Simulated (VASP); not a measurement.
# MnS with r2SCAN: from relaxation to properties

What structure does MnS take at this level, and what are its properties? The steps: magnetic order: ferromagnetic, magnetic order: antiferromagnetic within the cell, magnetic order: antiferromagnetic, q = (0, 0, 1/2), magnetic order: antiferromagnetic, q = (1/2, 1/2, 1/2), magnetic order: antiferromagnetic, q = (1/2, 1/2, 0), the orders side by side, relaxing cell and atoms (r2SCAN), single point with fields (r2SCAN), bands along the symmetry lines (r2SCAN), density of states (r2SCAN), field gradients at the nuclei (r2SCAN), volume scan with r2SCAN, fit for r2SCAN and ionic relaxation at fixed cell (r2SCAN), changed input. The start is a computed cell from the Materials Project.

Program: VASP 6.6.1. Level of theory: r2SCAN, spin-polarised from a ferromagnetic start; plane waves and PAW (Mn_pv, S), in the first sound run; inputs show where later runs differ. Results are calculated unless marked as measured.

## (1) Starting point

Symmetry: R-3m, No. 166, trigonal system. The conventional cell has a = 3.660 Å, b = 3.660 Å, c = 8.913 Å, α = 90.00°, β = 90.00°, γ = 120.00°. Nearest to Mn lie 6 S at 2.58 Å. Nearest to S lie 6 Mn at 2.58 Å. Farther neighbours and most contacts between anions are not listed.

As a file:

```xyz
4
Lattice="-3.6600 0.0000 0.0000 1.8300 -3.1696 0.0000 1.8300 1.0565 5.9418" Properties=species:S:1:pos:R:3 pbc="T T T"
Mn    0.0000    0.0000    0.0000
Mn    1.8300   -1.0565    2.9709
S     0.0000   -2.1131    1.4855
S     0.0000    0.0000    4.4564
```

## (2) Magnetic order: ferromagnetic

The properties of a magnet depend on its order, so a few collinear patterns are compared first on the cell as listed, beginning with all moments parallel. r2SCAN adds the kinetic-energy density, costs more than a GGA and is run with LASPH.

The input, INCAR:

```
SYSTEM = MnS
PREC = Accurate
ENCUT = 400
EDIFF = 1E-06
NELM = 100
ISMEAR = 0
SIGMA = 0.05
LREAL = .FALSE.
ALGO = Normal
METAGGA = R2SCAN
LASPH = .TRUE.
NBANDS = 32
ISPIN = 2
MAGMOM = 4 4 0 0
LMAXMIX = 4
LORBIT = 11
LWAVE = .FALSE.
LCHARG = .FALSE.
KPAR = 8
ISIF = 2
```

The input, POSCAR:

```
MnS
1.0
   -3.6599920274      0.0000000000      0.0000000000
    1.8299960137     -3.1696460735      0.0000000000
    1.8299960137      1.0565486912      5.9418405555
Mn S
2 2
Direct
    0.0000000000      0.0000000000      0.0000000000
    0.0000000000      0.5000000000      0.5000000000
    0.4999991000      0.7499995500      0.2499986500
    0.5000009000      0.2500004500      0.7500013500
```

The input, KPOINTS:

```
Automatic mesh
0
Gamma
8 8 8
0 0 0
```

The projector-augmented-wave data sets are Mn_pv and S (PBE family, release 64).

Run with:

```sh
> mpirun -np 8 vasp_std
```

The log of the run:

```text
[banner, memory and clock lines left out]
running    8 mpi-ranks, on    1 nodes
 distrk:  each k-point on    1 cores,    8 groups
 distr:  one band on    1 cores,    1 groups

 POSCAR found type information on POSCAR MnS
 POSCAR found :  2 types and       4 ions
|                                                                             |
|           W    W    AA    RRRRR   N    N  II  N    N   GGGG   !!!           |
|           W    W   A  A   R    R  NN   N  II  NN   N  G    G  !!!           |
|           W    W  A    A  R    R  N N  N  II  N N  N  G       !!!           |
|           W WW W  AAAAAA  RRRRR   N  N N  II  N  N N  G  GGG   !            |
|           WW  WW  A    A  R   R   N   NN  II  N   NN  G    G                |
|           W    W  A    A  R    R  N    N  II  N    N   GGGG   !!!           |
|                                                                             |
|     For optimal performance we recommend to set                             |
|       NCORE = 2 up to number-of-cores-per-socket                            |
|     NCORE specifies how many cores store one orbital (NPAR=cpu/NCORE).      |
|     This setting can greatly improve the performance of VASP for DFT.       |
|     The default, NCORE=1 might be grossly inefficient on modern             |
|     multi-core architectures or massively parallel machines. Do your        |
|     Unfortunately you need to use the default for GW and RPA                |
|     calculations (for HF NCORE is supported but not extensively tested      |
|     yet).                                                                   |
|                                                                             |

|                                                                             |
|               ----> ADVICE to this user running VASP <----                  |
|                                                                             |
|     You enforced a specific xc type in the INCAR file but a different       |
|     [... a line on the potential file left out ...]
|     I HOPE YOU KNOW WHAT YOU ARE DOING!                                     |
|                                                                             |

 LDA part: xc-table for (None), standard interpolation
 POSCAR, INCAR and KPOINTS ok, starting setup
 FFT: planning ... GRIDC
 FFT: planning ... GRID_SOFT
 FFT: planning ... GRID
 WAVECAR not read
 entering main loop
       N       E                     dE             d eps       ncg     rms          rms(c)
DAV:   1     0.322423108546E+03    0.32242E+03   -0.18215E+04  9024   0.110E+03
DAV:   2    -0.350049327213E+02   -0.35743E+03   -0.33619E+03  8824   0.347E+02
DAV:   3    -0.578324346797E+02   -0.22828E+02   -0.22485E+02 10088   0.961E+01
DAV:   4    -0.582419564888E+02   -0.40952E+00   -0.40917E+00  9048   0.133E+01
DAV:   5    -0.582497604746E+02   -0.78040E-02   -0.78036E-02  9928   0.196E+00    0.173E+01
DAV:   6    -0.494769092335E+02    0.87729E+01   -0.18884E+01  8928   0.436E+01    0.209E+01
DAV:   7    -0.497745510379E+02   -0.29764E+00   -0.17020E+00  8864   0.997E+00    0.123E+01
DAV:   8    -0.497311699940E+02    0.43381E-01   -0.26731E-01  9536   0.587E+00    0.704E+00
DAV:   9    -0.497379624941E+02   -0.67925E-02   -0.18461E-01  9352   0.366E+00    0.163E+00
DAV:  10    -0.497389786407E+02   -0.10161E-02   -0.28177E-02  9576   0.169E+00    0.572E-01
DAV:  11    -0.497399803185E+02   -0.10017E-02   -0.37020E-03  9624   0.437E-01    0.186E-01
DAV:  12    -0.497401261322E+02   -0.14581E-03   -0.42037E-04  8976   0.145E-01    0.910E-02
DAV:  13    -0.497401829164E+02   -0.56784E-04   -0.67624E-05  9360   0.539E-02    0.525E-02
DAV:  14    -0.497402221947E+02   -0.39278E-04   -0.77161E-06  9160   0.212E-02    0.265E-02
DAV:  15    -0.497402652845E+02   -0.43090E-04   -0.48522E-06  8864   0.172E-02    0.695E-03
DAV:  16    -0.497402653970E+02   -0.11250E-06   -0.85056E-07  5896   0.611E-03
   1 F= -.49740265E+02 E0= -.49739760E+02  d E =-.101083E-02  mag=     9.9172
```

It took 95 s on 8 MPI ranks of AMD EPYC 7R43, shared host; peak memory 2.1 GiB.

Lines that name or quote the potential files are left out of all logs, and their timing lines are given in words.

Parts of OUTCAR (step 2):

```text
ion  position               nearest neighbor table
   1  0.000  0.000  0.000-   3 2.58   4 2.58   4 2.58   3 2.58   4 2.58   3 2.58
   2  0.000  0.500  0.500-   3 2.58   4 2.58   4 2.58   3 2.58   4 2.58   3 2.58
   3  0.500  0.750  0.250-   1 2.58   1 2.58   1 2.58   2 2.58   2 2.58   2 2.58
   4  0.500  0.250  0.750-   1 2.58   1 2.58   1 2.58   2 2.58   2 2.58   2 2.58

  LATTYP: Found a trigonal (rhomboedric) cell.
 ALAT       =     6.3063975243
 COS(alpha) =     0.8315901082

 Subroutine GETGRP returns: Found 12 space group operations
 (whereof 12 operations were pure point group operations)

The static configuration has the point symmetry D_3d.

 Found     65 irreducible k-points:

   k-points           NKPTS =     65   k-points in BZ     NKDIM =     65   number of bands    NBANDS=     32

   dimension x,y,z NGX =    24 NGY =   24 NGZ =   42
   dimension x,y,z NGXF=    48 NGYF=   48 NGZF=   84

   ENCUT  =  400.0 eV  29.40 Ry    5.42 a.u.   5.97  5.97 10.28*2*pi/ulx,y,z

   NELECT =      38.0000    total number of electrons

 k-points in reciprocal lattice and weights: Automatic mesh
   0.00000000  0.00000000  0.00000000       0.002
   0.12500000  0.00000000  0.00000000       0.012
   0.25000000  0.00000000  0.00000000       0.012
   0.37500000  0.00000000  0.00000000       0.012
   0.50000000  0.00000000  0.00000000       0.006
   0.00000000  0.12500000  0.00000000       0.012
   0.12500000  0.12500000  0.00000000       0.023
   0.25000000  0.12500000  0.00000000       0.023
   0.37500000  0.12500000  0.00000000       0.023
[...]
0.12500000  0.12500000  0.37500000       0.012
   0.00000000  0.00000000  0.50000000       0.002

 average (electrostatic) potential at core
       1 -73.5730       2 -73.5724       3 -87.7125       4 -87.7125

 E-fermi :   6.9695

 spin component 1
 k-point     1 :       0.0000    0.0000    0.0000
  band No.  band energies     occupation
    ...
     18       3.3709      1.00000
     19       3.8286      1.00000
     20       4.8216      1.00000
     21       4.8217      1.00000
     22       4.8703      1.00000
     23       7.0372      0.02781
     24       7.0374      0.02757
     25       9.2193      0.00000
     26      10.0229      0.00000
     27      12.5442      0.00000
    ...

 k-point     2 :       0.1250    0.0000    0.0000
  band No.  band energies     occupation
    ...
     20       4.1703      1.00000
     21       5.2691      1.00000
     22       5.3005      1.00000
     23       6.2774      1.00000
     24       6.4651      1.00000
     25      10.1310      0.00000
     26      10.8455      0.00000
     27      12.0328      0.00000
     28      13.4025      0.00000
     29      14.6920      0.00000
    ...

 k-point     3 :       0.2500    0.0000    0.0000
  band No.  band energies     occupation
    ...
     20       3.7572      1.00000
     21       5.1438      1.00000
     22       5.3231      1.00000
     23       6.0691      1.00000
     24       6.0843      1.00000
     25      10.0949      0.00000
     26      10.9560      0.00000
     27      13.0535      0.00000
     28      14.3083      0.00000
     29      14.4088      0.00000
    ...

 k-point     4 :       0.3750    0.0000    0.0000
  band No.  band energies     occupation
    ...
     20       3.7735      1.00000
     21       4.1701      1.00000
     22       4.3416      1.00000
     23       6.7570      1.00000
     24       6.7581      1.00000
     25       8.6898      0.00000
     26      10.4248      0.00000
     27      12.7800      0.00000
     28      13.1000      0.00000
     29      13.1494      0.00000
    ...

 k-point     5 :       0.5000    0.0000    0.0000
  band No.  band energies     occupation
    ...
     18       3.3682      1.00000
     19       3.4957      1.00000
     20       3.4976      1.00000
     21       3.8163      1.00000
     22       4.0478      1.00000
     23       7.0384      0.02574
     24       7.0440      0.01767
     25       7.9529      0.00000
     26      10.0831      0.00000
     27      12.4926      0.00000
    ...

 k-point     6 :       0.0000    0.1250    0.0000
  band No.  band energies     occupation
    ...
     20       4.4313      1.00000
     21       4.9398      1.00000
     22       5.2607      1.00000
     23       6.0632      1.00000
     24       6.7523      1.00000
     25      10.1363      0.00000
     26      10.7893      0.00000
     27      12.2311      0.00000
     28      13.1357      0.00000
     29      14.8083      0.00000
    ...

  Total        0.7591353      0.7591353      1.0135613      0.0000000      0.0000000      0.0000000
  in kB       17.6448459     17.6448459     23.5585580      0.0000000      0.0000000      0.0000000
  external PRESSURE =      19.6160833 kB  Pullay stress =       0.0000000 kB

  energy-cutoff  :      400.00
  volume of cell :       68.93
      direct lattice vectors                 reciprocal lattice vectors
    -3.659992027  0.000000000  0.000000000    -0.273224639 -0.157746319  0.112198680
     1.829996014 -3.169646074  0.000000000     0.000000000 -0.315492638  0.056099340
     1.829996014  1.056548691  5.941840555     0.000000000  0.000000000  0.168298020

 POSITION                                       TOTAL-FORCE (eV/Angst)
 -----------------------------------------------------------------------------------
      0.00000      0.00000      0.00000         0.000000     -0.000000      0.000000
      1.83000     -1.05655      2.97092         0.000000     -0.000000     -0.000000
      0.00000     -2.11310      1.48545        -0.000000      0.000000      0.000000
     -0.00000      0.00000      4.45639        -0.000000      0.000000      0.000000
 -----------------------------------------------------------------------------------
    total drift:                                0.000000      0.000000      0.000000

  FREE ENERGIE OF THE ION-ELECTRON SYSTEM (eV)
  ---------------------------------------------------
  free  energy   TOTEN  =       -49.7402653970 eV

  energy  without entropy=      -49.7392545636  energy(sigma->0) =      -49.73975998

 total charge
# of ion       s       p       d       tot
------------------------------------------
    1        0.225   6.170   4.907  11.302
    2        0.225   6.170   4.907  11.302
    3        1.310   2.486   0.000   3.796
    4        1.310   2.486   0.000   3.796
--------------------------------------------------
tot          3.071  17.312   9.814  30.196

 magnetization (x)
# of ion       s       p       d       tot
------------------------------------------
    1        0.051   0.039   4.385   4.474
    2        0.051   0.039   4.385   4.474
    3        0.030   0.110   0.000   0.141
    4        0.030   0.110   0.000   0.141
--------------------------------------------------
tot          0.163   0.298   8.769   9.230

[... 6 further parts left out ...]
```

The PAW data sets were made with PBE, which is usual practice but a small mismatch for other functionals.

This step gave:

- SCF cycles: 16
- electrons: 38
- bands: 32
- irreducible k-points: 65
- symmetry operations: 12
- free energy (TOTEN): -49.74 eV
- energy at zero smearing: -49.74 eV
- Fermi energy: 6.970 eV
- pressure: 1.962 GPa
- moment of the cell, from the last line of the log: 9.917 μB
- metallic: yes

Spin moment in the PAW sphere by atom:

```
atom  spin moment in the PAW sphere (μB)
 Mn1                                4.47
 Mn2                                4.47
  S3                                0.14
  S4                                0.14
```

The run ends ferromagnetic with a largest moment of 4.47 μB, and the mesh shows no gap.

(Part 1 of 7 ends here.)

[Lines on the potential files, build, host, timing and source positions are cut from VASP's logs without a mark.]

[Logs are printed without paths, hosts, clocks, repeated set-up lines and the standing remarks that a program may print on its own settings, such as how far it seeks lower states.]

[Hosts, paths, dates, database ids (printed as entryN), source tags and the programs' standing remarks are cut or masked in the printed files.]

[A measured line is paired with the nearest computed mode of its activity, which favours agreement.]

[In band tables of VASP the shares of atoms and orbitals are scaled to a sum of 1 inside the atoms' spheres.]
